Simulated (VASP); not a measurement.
Method: PBE GGA, VASP's PBE PAW potentials (set 64) (plane waves; VASP 6.6.1).

VASP input:

**POSCAR**
```
Pd(210) slab
1
    4.8293196743     0.0000000000     0.0000000000
    3.2195464495     3.5995621054     0.0000000000
    0.0000000000     0.0000000000    31.0756055047
Pd
18
Direct
  0.4463491157   0.4463491157   0.2627304418
  0.7496038913   0.7496038913   0.2864109408
  0.0552649485   0.0552649485   0.3135556065
  0.3502256113   0.3502256113   0.3445245978
  0.6492541823   0.6492541823   0.3719304720
  0.9499832615   0.9499832615   0.4003332630
  0.2499697308   0.2499697308   0.4286884390
  0.5498704783   0.5498704783   0.4575470112
  0.8497192403   0.8497192403   0.4858196541
  0.1502807597   0.1502807597   0.5141803459
  0.4501295217   0.4501295217   0.5424529888
  0.7500302692   0.7500302692   0.5713115610
  0.0500167385   0.0500167385   0.5996667370
  0.3507458177   0.3507458177   0.6280695280
  0.6497743887   0.6497743887   0.6554754022
  0.9447350515   0.9447350515   0.6864443935
  0.2503961087   0.2503961087   0.7135890592
  0.5536508843   0.5536508843   0.7372695582
```

File KPOINTS:
```
Automatic mesh
0
Gamma
8 8 1
0 0 0
```

### INCAR
```
SYSTEM = Pd(210) slab
PREC = Normal
ENCUT = 400
EDIFF = 1E-6
NELM = 100
ALGO = Normal
LREAL = Auto
LASPH = .TRUE.
ISMEAR = 1
SIGMA = 0.1
GGA = PE
LMAXMIX = 4
LWAVE = .FALSE.
LCHARG = .FALSE.
NELMIN = 4
LDIPOL = .TRUE.
IDIPOL = 3
DIPOL = 0.5 0.5 0.5
LVHAR = .TRUE.
LORBIT = 11
```

POTCAR, in this order: Pd (PBE.64 set). Program: vasp_std. Read from the step before: WAVECAR.

Output

OUTCAR:
```
 ion  position               nearest neighbor table
   1  0.446  0.446  0.263-   4 2.68   3 2.70   3 2.70   2 2.73   2 2.73   2 2.77
   2  0.750  0.750  0.286-   1 2.73   1 2.73   3 2.74   3 2.74   1 2.77   5 2.80   4 2.82   4 2.82
                             3 2.82
   3  0.055  0.055  0.314-   1 2.70   1 2.70   2 2.74   2 2.74   4 2.77   5 2.80   5 2.80   2 2.82
                             4 2.84   4 2.84   6 2.85
   4  0.350  0.350  0.345-   1 2.68   7 2.76   6 2.77   6 2.77   5 2.77   3 2.77   5 2.78   5 2.78
                             2 2.82   2 2.82   3 2.84   3 2.84
   5  0.649  0.649  0.372-   4 2.77   4 2.78   4 2.78   6 2.78   6 2.78   7 2.79   7 2.79   6 2.79
                             2 2.80   8 2.80   3 2.80   3 2.80
   6  0.950  0.950  0.400-   4 2.77   4 2.77   5 2.78   5 2.78   7 2.79   7 2.79   7 2.79   5 2.79
                             8 2.80   8 2.80   9 2.80   3 2.85
   7  0.250  0.250  0.429-   4 2.76   6 2.79   6 2.79   6 2.79   5 2.79   5 2.79   8 2.79   8 2.79
                             8 2.79   9 2.80   9 2.80  10 2.80
   8  0.550  0.550  0.458-  11 2.78   9 2.79  10 2.79  10 2.79   9 2.79   9 2.79   7 2.79   7 2.79
                             7 2.79   6 2.80   6 2.80   5 2.80
   9  0.850  0.850  0.486-  10 2.78  10 2.78   8 2.79  11 2.79  11 2.79   8 2.79   8 2.79  10 2.79
                             7 2.80   7 2.80  12 2.80   6 2.80
  10  0.150  0.150  0.514-   9 2.78   9 2.78  11 2.79   8 2.79   8 2.79  11 2.79  11 2.79   9 2.79
                            12 2.80  12 2.80   7 2.80  13 2.80
  11  0.450  0.450  0.542-   8 2.78  10 2.79   9 2.79   9 2.79  10 2.79  10 2.79  12 2.79  12 2.79
                            12 2.79  13 2.80  13 2.80  14 2.80
  12  0.750  0.750  0.571-  15 2.76  13 2.79  13 2.79  13 2.79  14 2.79  14 2.79  11 2.79  11 2.79
                            11 2.79  10 2.80  10 2.80   9 2.80
  13  0.050  0.050  0.600-  15 2.77  15 2.77  14 2.78  14 2.78  12 2.79  12 2.79  12 2.79  14 2.79
...
```

OSZICAR:
```
       N       E                     dE             d eps       ncg     rms          rms(c)
DAV:   1    -0.903516413372E+02   -0.90352E+02   -0.86381E-02  6440   0.138E+00    0.243E+00
DAV:   2    -0.977386034546E+02   -0.73870E+01   -0.13938E+01  6424   0.244E+01    0.213E+01
DAV:   3    -0.905375501571E+02    0.72011E+01   -0.62066E+00  6136   0.190E+01    0.536E+00
DAV:   4    -0.903244100047E+02    0.21314E+00   -0.47714E-01  5012   0.351E+00    0.166E+00
DAV:   5    -0.903108367389E+02    0.13573E-01   -0.49886E-02  4840   0.958E-01    0.560E-01
DAV:   6    -0.903097277206E+02    0.11090E-02   -0.53185E-03  4892   0.435E-01    0.270E-01
DAV:   7    -0.903093368354E+02    0.39089E-03   -0.14383E-03  4856   0.235E-01    0.797E-02
DAV:   8    -0.903093801890E+02   -0.43354E-04   -0.29912E-04  4732   0.114E-01    0.994E-02
DAV:   9    -0.903094805345E+02   -0.10035E-03   -0.12593E-04  4820   0.679E-02    0.155E-01
DAV:  10    -0.903093739503E+02    0.10658E-03   -0.87021E-05  4784   0.553E-02    0.850E-02
DAV:  11    -0.903093531496E+02    0.20801E-04   -0.25136E-04  5100   0.815E-02    0.578E-02
DAV:  12    -0.903093345216E+02    0.18628E-04   -0.51352E-05  4768   0.406E-02    0.973E-03
DAV:  13    -0.903093372425E+02   -0.27209E-05   -0.74465E-06  3788   0.155E-02    0.222E-02
DAV:  14    -0.903093348432E+02    0.23993E-05   -0.55128E-06  2780   0.129E-02    0.277E-03
DAV:  15    -0.903093350238E+02   -0.18060E-06   -0.30742E-07  2680   0.368E-03
   1 F= -.90309335E+02 E0= -.90305298E+02  d E =-.121106E-01
```

OUTCAR:
```
------------------------ aborting loop because EDIFF is reached ----------------------------------------
  FORCE on cell =-STRESS in cart. coord.  units (eV):
  Direction    XX          YY          ZZ          XY          YZ          ZX
  --------------------------------------------------------------------------------------
  Total       -5.7174252     -5.1894081     -2.3739935     -0.2951701      0.0322863      0.0721951
  in kB      -16.9572666    -15.3912250     -7.0410087     -0.8754426      0.0957577      0.2141229
  external PRESSURE =     -13.1298334 kB  Pullay stress =       0.0000000 kB
  volume of cell :      540.20
      direct lattice vectors                 reciprocal lattice vectors
     4.829319674  0.000000000  0.000000000     0.207068504 -0.185207713  0.000000000
     3.219546450  3.599562105  0.000000000     0.000000000  0.277811570  0.000000000
     0.000000000  0.000000000 31.075605505     0.000000000  0.000000000  0.032179582
 POSITION                                       TOTAL-FORCE (eV/Angst)
 -----------------------------------------------------------------------------------
      3.59260      1.60666      8.16451        -0.061187     -0.027363      0.044438
      6.03346      2.69825      8.90039         0.058282      0.026064      0.013749
      0.44482      0.19893      9.74393        -0.021179     -0.009471      0.038779
      2.81892      1.26066     10.70631         0.034877      0.015598      0.002883
      5.22576      2.33703     11.55796        -0.014989     -0.006703      0.020656
      7.64629      3.41952     12.44060         0.034008      0.015209      0.028536
      2.01197      0.89978     13.32175        -0.012167     -0.005441      0.033615
      4.42583      1.97929     14.21855        -0.005435     -0.002431     -0.052219
      6.83928      3.05862     15.09714         0.005245      0.002345     -0.014658
      1.20959      0.54094     15.97847        -0.005245     -0.002345      0.014658
      3.62303      1.62027     16.85706         0.005435      0.002431      0.052219
      6.03689      2.69978     17.75385         0.012167      0.005441     -0.033615
      0.40258      0.18004     18.63501        -0.034008     -0.015209     -0.028536
      2.82311      1.26253     19.51764         0.014989      0.006703     -0.020656
      5.22995      2.33890     20.36930        -0.034877     -0.015598     -0.002883
      7.60405      3.40063     21.33168         0.021179      0.009471     -0.038779
      2.01540      0.90132     22.17521        -0.058282     -0.026064     -0.013749
      4.45626      1.99290     22.91110         0.061187      0.027363     -0.044438
 -----------------------------------------------------------------------------------
    total drift:                                0.000000      0.000000     -0.000000
  FREE ENERGIE OF THE ION-ELECTRON SYSTEM (eV)
  ---------------------------------------------------
  free  energy   TOTEN  =       -90.3093350238 eV

  energy  without entropy=      -90.2972244391  energy(sigma->0) =      -90.30529816

 total charge

# of ion       s       p       d       tot
------------------------------------------
    1        0.424   0.238   8.564   9.226
    2        0.451   0.340   8.478   9.270
    3        0.469   0.408   8.448   9.324
    4        0.470   0.442   8.452   9.365
    5        0.466   0.433   8.455   9.355
    6        0.466   0.434   8.454   9.354
    7        0.472   0.436   8.452   9.360
    8        0.469   0.436   8.453   9.357
    9        0.468   0.436   8.456   9.359
   10        0.468   0.436   8.456   9.359
   11        0.469   0.436   8.453   9.357
   12        0.472   0.436   8.452   9.360
   13        0.466   0.434   8.454   9.354
   14        0.466   0.433   8.455   9.355
   15        0.470   0.442   8.452   9.365
   16        0.469   0.408   8.448   9.324
   17        0.451   0.340   8.478   9.270
   18        0.424   0.238   8.564   9.226
--------------------------------------------------
tot          8.311   7.207 152.426 167.944
```
(Selected blocks of OUTCAR.)

The run did not end as a converged relaxation.

The cell is a thin slab with vacuum, built from Pd (fcc): (210) face.
